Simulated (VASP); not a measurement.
These are PBE GGA with D4 dispersion, VASP's PBE PAW potentials (set 64) (plane waves; VASP 6.6.1) values and carry that method's errors.

VASP ran on this input.

INCAR:
```
SYSTEM = Cu3Au
PREC = Accurate
ENCUT = 520
EDIFF = 1E-7
NELM = 100
ALGO = Normal
LREAL = .FALSE.
LASPH = .TRUE.
ISMEAR = 1
SIGMA = 0.1
GGA = PE
IVDW = 13
LMAXMIX = 6
LWAVE = .FALSE.
LCHARG = .FALSE.
ISIF = 2
```

POSCAR:
```
Cu3Au
7.3156660
  0.4999999698   0.0000000000   0.0000000000
  0.0000000000   0.4999999698   0.0000000000
  0.0000000000   0.0000000000   0.4999999698
Cu Au
3 1
Cart
  0.0000000000   0.2499999849   0.2499999849
  0.2499999849   0.0000000000   0.2499999849
  0.2499999849   0.2499999849   0.0000000000
  0.0000000000   0.0000000000   0.0000000000
```

File KPOINTS:
```
Regular mesh
0
G
 8 8 8
0 0 0
```

POTCAR, in this order: Cu Au (PBE.64 set). Program: vasp_std.

Output

OSZICAR:
```
       N       E                     dE             d eps       ncg     rms          rms(c)
DAV:   1     0.355395307593E+03    0.35540E+03   -0.20727E+04  1908   0.278E+03
DAV:   2     0.151874959100E+02   -0.34021E+03   -0.33082E+03  1824   0.448E+02
DAV:   3    -0.161507647746E+02   -0.31338E+02   -0.30215E+02  2210   0.178E+02
DAV:   4    -0.170171624626E+02   -0.86640E+00   -0.86230E+00  2480   0.334E+01
DAV:   5    -0.170276646109E+02   -0.10502E-01   -0.10499E-01  2668   0.307E+00    0.172E+01
DAV:   6    -0.152710483750E+02    0.17566E+01   -0.24305E+01  2052   0.114E+02    0.707E+00
DAV:   7    -0.143680431536E+02    0.90301E+00   -0.64484E+00  2272   0.832E+01    0.584E+00
DAV:   8    -0.143277816642E+02    0.40261E-01   -0.42211E-01  2710   0.100E+01    0.357E+00
DAV:   9    -0.143220930031E+02    0.56887E-02   -0.27188E-01  2800   0.128E+01    0.192E+00
DAV:  10    -0.142984152932E+02    0.23678E-01   -0.11800E-01  2968   0.904E+00    0.193E-01
DAV:  11    -0.142990824524E+02   -0.66716E-03   -0.91059E-03  2632   0.113E+00    0.178E-01
DAV:  12    -0.142989828774E+02    0.99575E-04   -0.31971E-04  2746   0.221E-01    0.475E-02
DAV:  13    -0.142989698509E+02    0.13027E-04   -0.94437E-05  2742   0.117E-01    0.604E-03
DAV:  14    -0.142989688710E+02    0.97988E-06   -0.68102E-06  2350   0.389E-02    0.347E-03
DAV:  15    -0.142989690188E+02   -0.14779E-06   -0.11961E-07  1190   0.540E-03    0.203E-03
DAV:  16    -0.142989690211E+02   -0.22646E-08   -0.90865E-08  1004   0.952E-03
   1 F= -.16736673E+02 E0= -.16735380E+02  d E =-.388045E-02
```

File OUTCAR:
```
------------------------ aborting loop because EDIFF is reached ----------------------------------------
  Edisp (eV):   -2.43770
  FORCE on cell =-STRESS in cart. coord.  units (eV):
  Direction    XX          YY          ZZ          XY          YZ          ZX
  --------------------------------------------------------------------------------------
  Total       3.52455     3.52455     3.52455    -0.00000    -0.00000     0.00000
  in kB     115.38310   115.38310   115.38310    -0.00000    -0.00000     0.00000
  external pressure =      115.38 kB  Pullay stress =        0.00 kB
  volume of cell :       48.94
      direct lattice vectors                 reciprocal lattice vectors
     3.657832779  0.000000000  0.000000000     0.273385926  0.000000000  0.000000000
     0.000000000  3.657832779  0.000000000     0.000000000  0.273385926  0.000000000
     0.000000000  0.000000000  3.657832779     0.000000000  0.000000000  0.273385926
  FREE ENERGIE OF THE ION-ELECTRON SYSTEM (eV)
  ---------------------------------------------------
  free  energy   TOTEN  =       -16.7366733361 eV

  energy  without entropy=      -16.7327928839  energy(sigma->0) =      -16.73537985
```
(Selected blocks of OUTCAR.)

The compound is Cu3Au in the L1_2 structure. This cell is one point of a volume scan, at 0.94 of the reference volume.
